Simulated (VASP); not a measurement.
# NaCl: convergence, self-consistent run

NaCl, molecule in box, 2 atoms in the cell. RPBE; PAW potentials Na_pv, Cl (PBE set). VASP 6.6.1. The cell is changed on purpose: last atom moved by 0.05 Å along z.

Wanted: energy within 2 meV/atom; forces within 0.01 eV/Å.

What the run is for: forces; Accuracy asked: standard.

POSCAR:
```
NaCl
1.0
   12.0000000000      0.0000000000      0.0000000000
    0.0000000000     10.0000000000      0.0000000000
    0.0000000000      0.0000000000     11.0000000000
Na Cl
1 1
Direct
    0.4173875000      0.5355150000      0.4559090900
    0.5847791700      0.4686850000      0.5548181800
```

The series start from Plane-wave cutoff (eV): 340; Precision mode (PREC): Accurate; Electronic threshold (eV): 1e-6; Bands in all (NBANDS): 17; Aspherical gradient terms in the spheres (LASPH): yes; Projection operators (LREAL): Auto, ROPT -0.00025; Electronic algorithm: ALGO=Normal; Delay and inner steps: defaults; Use of symmetry (ISYM): defaults; Density mixing: defaults. Each series keeps the choices made before it, and each single choice may use up half of a tolerance.

## Plane-wave cutoff (eV)

| Plane-wave cutoff (eV) | Energy less reference (meV/atom) | Forces, largest deviation (eV/Å) | SCF iterations | Time (s) |
|---|---|---|---|---|
| 260 | 6.5 | 0.006 | 25 | 23 |
| 300 | 2.8 | 0.003 | 25 | 29 |
| 340 | 2.2 | 0.004 | 25 | 44 |
| 390 | 1.7 | 0.002 | 25 | 45 |
| 470 | 0.5 | 0.001 | 25 | 97 |
| 590 (reference) | 0.0 | 0.000 | 25 | 146 |

Chosen: 470, the loosest value from which every tighter one stays within half of the tolerance.

## Precision mode (PREC)

| Precision mode (PREC) | Energy less reference (meV/atom) | Forces, largest deviation (eV/Å) | SCF iterations | Time (s) |
|---|---|---|---|---|
| SingleN | 11.5 | 0.051 | 25 | 16 |
| Normal | 0.0 | 0.001 | 25 | 45 |
| Accurate (reference) | 0.0 | 0.000 | 25 | 97 |

Chosen: Normal.

## Electronic threshold (eV)

| Electronic threshold (eV) | Energy less reference (meV/atom) | Forces, largest deviation (eV/Å) | SCF iterations | Time (s) |
|---|---|---|---|---|
| 0.001 | 0.1 | 0.000 | 17 | 37 |
| 0.0001 | 0.0 | 0.000 | 19 | 37 |
| 1e-5 | 0.0 | 0.000 | 22 | 31 |
| 1e-6 | 0.0 | 0.000 | 25 | 45 |
| 1e-7 | 0.0 | 0.000 | 27 | 52 |
| 1e-8 (reference) | 0.0 | 0.000 | 29 | 39 |

Chosen: 0.001.

## Bands in all (NBANDS)

| Bands in all (NBANDS) | Energy less reference (meV/atom) | Forces, largest deviation (eV/Å) | SCF iterations | Time (s) |
|---|---|---|---|---|
| 8 | -0.2 | 0.001 | 17 | 18 |
| 9 | -0.1 | 0.000 | 17 | 19 |
| 11 | -0.2 | 0.000 | 17 | 20 |
| 13 | -0.1 | 0.000 | 17 | 22 |
| 17 | -0.1 | 0.000 | 17 | 37 |
| 27 (reference) | 0.0 | 0.000 | 16 | 26 |

Chosen: 8.

## Aspherical gradient terms in the spheres (LASPH)

| Aspherical gradient terms in the spheres (LASPH) | Energy less reference (meV/atom) | Forces, largest deviation (eV/Å) | SCF iterations | Time (s) |
|---|---|---|---|---|
| yes | 0.0 | 0.000 | 17 | 18 |
| no | 0.6 | 0.003 | 17 | 19 |

Chosen: yes; no other choice that stays within half of the tolerance saves 30 % of the time.

## Projection operators (LREAL)

| Projection operators (LREAL) | Energy less reference (meV/atom) | Forces, largest deviation (eV/Å) | SCF iterations | Time (s) |
|---|---|---|---|---|
| Auto, ROPT -0.005 | 5.1 | 0.065 | 17 | 20 |
| Auto, ROPT -0.002 | -0.1 | 0.026 | 17 | 20 |
| Auto, ROPT -0.001 | -0.5 | 0.005 | 17 | 20 |
| Auto, ROPT -0.0005 | -0.2 | 0.001 | 17 | 19 |
| Auto, ROPT -0.00025 | -0.1 | 0.001 | 17 | 18 |
| Auto, ROPT -0.0001 | -0.2 | 0.000 | 17 | 19 |
| False (reference) | 0.0 | 0.000 | 17 | 19 |

Chosen: Auto, ROPT -0.0005.

## Electronic algorithm

| Electronic algorithm | Energy less reference (meV/atom) | Forces, largest deviation (eV/Å) | SCF iterations | Time (s) |
|---|---|---|---|---|
| ALGO=Normal | 0.0 | 0.000 | 17 | 19 |
| ALGO=Fast | 1.8 | 0.002 | 16 | 19 |
| ALGO=VeryFast | 0.1 | 0.001 | 24 | 21 |
| ALGO=All ISEARCH=1 | 0.1 | 0.024 | 14 | 24 |
| ALGO=All ISEARCH=0 | 0.1 | 0.024 | 14 | 34 |
| ALGO=Damped TIME=0.4 | 0.2 | 0.019 | 22 | 24 |
| ALGO=Damped TIME=0.1 | 0.3 | 0.022 | 48 | 49 |
| ALGO=Old Fast | 0.7 | 0.003 | 15 | 18 |

Chosen: ALGO=Normal.

All of these runs have EDIFF = 0.001, as chosen above.

## Delay and inner steps

| Delay and inner steps | Energy less reference (meV/atom) | Forces, largest deviation (eV/Å) | SCF iterations | Time (s) |
|---|---|---|---|---|
| defaults | 0.0 | 0.000 | 17 | 19 |
| NELMDL=-2 | 0.2 | 0.004 | 18 | 24 |
| NELMDL=-8 | 0.0 | 0.000 | 20 | 20 |
| NELMDL=-12 | 0.0 | 0.000 | 24 | 21 |
| NRMM=2 | 0.0 | 0.000 | 17 | 20 |
| NRMM=6 | 0.0 | 0.000 | 17 | 20 |
| WEIMIN=0.001 | 0.0 | 0.000 | 17 | 20 |

Chosen: defaults.

## Use of symmetry (ISYM)

| Use of symmetry (ISYM) | Energy less reference (meV/atom) | Forces, largest deviation (eV/Å) | SCF iterations | Time (s) |
|---|---|---|---|---|
| defaults | 0.0 | 0.000 | 17 | 19 |
| ISYM=1 | 0.0 | 0.000 | 17 | 21 |
| ISYM=0 | 0.0 | 0.000 | 17 | 20 |
| ISYM=-1 | 0.0 | 0.000 | 17 | 20 |

Chosen: defaults.

## Density mixing

| Density mixing | Energy less reference (meV/atom) | Forces, largest deviation (eV/Å) | SCF iterations | Time (s) |
|---|---|---|---|---|
| defaults | 0.0 | 0.000 | 17 | 19 |
| AMIN=0.01 | 0.0 | 0.000 | 17 | 20 |
| AMIX=0.2 AMIN=0.01 | 0.4 | 0.005 | 18 | 21 |
| BMIX=3.0 AMIN=0.01 | 1.3 | 0.002 | 30 | 34 |
| AMIX=0.1 BMIX=0.0001 | -0.1 | 0.005 | 14 | 16 |
| BMIX=0.0001 | 0.0 | 0.004 | 10 | 12 |
| BMIX=2.0 | 0.1 | 0.001 | 19 | 22 |
| MIXPRE=2 | 0.0 | 0.005 | 16 | 19 |

Chosen: BMIX=0.0001, the fastest of those that stay within half of the tolerance.

All of these runs have EDIFF = 0.001, as chosen above.

## All choices together

| Input | Energy less reference (meV/atom) | Forces, largest deviation (eV/Å) | Time (s) |
|---|---|---|---|
| the program's defaults (naive) | 12.3 | 0.013 | 6.6 |
| chosen settings | 0.3 | 0.003 | 12 |
| reference settings throughout | 0.0 | 0.000 | 180 |

The tolerance is met.

Values of the reference run: Forces: -0.1453, 0.05997, -0.08671, 0.1453, -0.05997, 0.08671 eV/Å.

## The input

INCAR:
```
SYSTEM = NaCl
  GGA = RP
  ISMEAR = 0
  SIGMA = 0.03
  LWAVE = .False.
  LCHARG = .False.
  ISIF = 0
  PREC = Normal
  LASPH = .True.
  LREAL = Auto
  ALGO = Normal
  EDIFF = 0.001
  NELM = 120
  GGA_COMPAT = .False.
  ENCUT = 470
  EFERMI = MIDGAP
  NBANDS = 8
  ROPT = -0.0005 -0.0005
  BMIX = 1E-4
```

KPOINTS:
```
k-points
0
Gamma
  1 1 1
```

Commands:
```
cat potpaw_PBE.64/Na_pv/POTCAR potpaw_PBE.64/Cl/POTCAR > POTCAR
mpirun -np 1 vasp_gam > vasp.out
```

The chosen input took VASP 6.6.1 12 s on 1 core (Intel Xeon Platinum 8488C (Sapphire Rapids)), a shared host.

## An input that fails: damping step far too long

The electronic loop stops at its limit of 91 steps.

Changes against the starting input:
```
- ALGO = Normal
- NELM = 120
+ ALGO = Damped
+ NELM = 91
+ TIME = 4.0
```
